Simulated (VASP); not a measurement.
# Mg, energy along a vibration (SMASS = -2): which settings are enough?

Mg, Cmcm (no. 63), 2 atoms in the cell. PBEsol, energy along a line of displacements; PAW potentials Mg (PBE set). VASP 6.6.1.

Wanted: harmonic frequency within 1 %.

Mode: transverse mode at X.

POSCAR:
```
Mg
1.0
    2.2442560000      2.2442560000      0.0000000000
   -2.2442560000      2.2442560000      0.0000000000
    0.0000000000      0.0000000000      4.4885120000
Mg
2
Direct
   -0.0356465573      0.0356465573      0.0000000000
    0.5356465573      0.4643534427      0.5000000000

    0.0400000000   0.0000000000   0.0000000000
   -0.0400000000   0.0000000000   0.0000000000
```

The series start from k mesh: 6 × 6 × 4; Cutoff (eV): 260; Step along the mode (Å): 0.02; Electronic threshold (eV): 1e-7; Smearing width (eV): 0.15; Precision and projection: Accurate, reciprocal space. Each series keeps the choices made before it.

## k mesh

| k mesh | Harmonic frequency (THz) | SCF iterations | Time (s) |
|---|---|---|---|
| 3 × 3 × 2 | 5.87 | 41 | 6.0 |
| 4 × 4 × 3 | 5.52 | 41 | 4.9 |
| 5 × 5 × 4 | 5.54 | 43 | 6.9 |
| 6 × 6 × 4 | 5.52 | 43 | 7.6 |
| 8 × 8 × 5 | 5.616 | 43 | 11 |
| 9 × 9 × 7 | 5.536 | 43 | 16 |
| 12 × 12 × 9 (reference) | 5.529 | 43 | 30 |

Chosen: 9 × 9 × 7, the loosest value from which every tighter one stays within half of the tolerance.

## Cutoff (eV)

| Cutoff (eV) | Harmonic frequency (THz) | SCF iterations | Time (s) |
|---|---|---|---|
| 140 | 5.55 | 43 | 7.5 |
| 170 | 5.534 | 43 | 9.7 |
| 200 | 5.536 | 43 | 10 |
| 230 | 5.547 | 43 | 9.7 |
| 260 | 5.536 | 43 | 16 |
| 300 (reference) | 5.529 | 43 | 18 |

Chosen: 140.

## Step along the mode (Å)

| Step along the mode (Å) | Harmonic frequency (THz) | SCF iterations | Time (s) |
|---|---|---|---|
| 0.08 | 5.544 | 44 | 7.8 |
| 0.04 | 5.552 | 43 | 7.5 |
| 0.02 | 5.55 | 43 | 7.5 |
| 0.01 (reference) | 5.54 | 43 | 6.9 |

Chosen: 0.08.

## Electronic threshold (eV)

| Electronic threshold (eV) | Harmonic frequency (THz) | SCF iterations | Time (s) |
|---|---|---|---|
| 0.001 | 5.544 | 40 | 6.3 |
| 0.0001 | 5.544 | 40 | 6.6 |
| 1e-5 | 5.544 | 40 | 7.0 |
| 1e-6 | 5.544 | 41 | 7.3 |
| 1e-7 | 5.544 | 44 | 7.8 |
| 1e-8 (reference) | 5.544 | 47 | 8.5 |

Chosen: 0.001.

## Smearing width (eV)

| Smearing width (eV) | Harmonic frequency (THz) | SCF iterations | Time (s) |
|---|---|---|---|
| 0.4 | 5.55 | 40 | 7.6 |
| 0.3 | 5.549 | 40 | 6.7 |
| 0.2 | 5.545 | 40 | 6.4 |
| 0.15 | 5.544 | 40 | 6.3 |
| 0.1 (reference) | 5.545 | 40 | 6.2 |

Chosen: 0.4.

## Precision and projection

| Precision and projection | Harmonic frequency (THz) | SCF iterations | Time (s) |
|---|---|---|---|
| Accurate, reciprocal space | 5.55 | 40 | 7.6 |
| Normal, reciprocal space | 5.571 | 40 | 5.9 |
| Normal, Auto | 5.584 | 40 | 11 |

Chosen: Normal, reciprocal space; it saves 1.7 s, which is within the noise of a shared host, so Accurate, reciprocal space would do as well.

## All choices together

| Input | Harmonic frequency (THz) | Time (s) |
|---|---|---|
| defaults on a coarse mesh (naive) | 5.885 | 1.1 |
| chosen settings | 5.55 | 7.6 |
| reference settings throughout | 5.515 | 35 |

The tolerance is met.

1 cheaper combination failed this check first and made the worst setting one step tighter.

## The input

INCAR:
```
GGA = PS ; PREC = Accurate
ENCUT = 140 ; EDIFF = 0.001
ALGO = Normal ; LREAL = F
LASPH = T ; ISMEAR = 1
SIGMA = 0.4 ; ISYM = 0
LWAVE = F ; LCHARG = F
IBRION = 0 ; SMASS = -2
POTIM = 1 ; NSW = 9
NELMIN = 4 ; KPAR = 2
```

KPOINTS:
```
Automatic mesh
0
Gamma
  9 9 7
  0 0 0
```

Commands:
```
cat potpaw_PBE.64/Mg/POTCAR > POTCAR
mpirun -np 2 vasp_std > vasp.out
```

The chosen input took VASP 6.6.1 7.6 s on 2 cores (Intel Xeon 6975P-C (Granite Rapids)), a shared host.

## An input that fails: electronic threshold far too loose

It ends without a complaint, but against the starting run it is off by 47 % in the harmonic frequency.

Changed tags against the starting input:
```
- EDIFF = 1E-7
- NELMIN = 4
+ EDIFF = 0.1
```
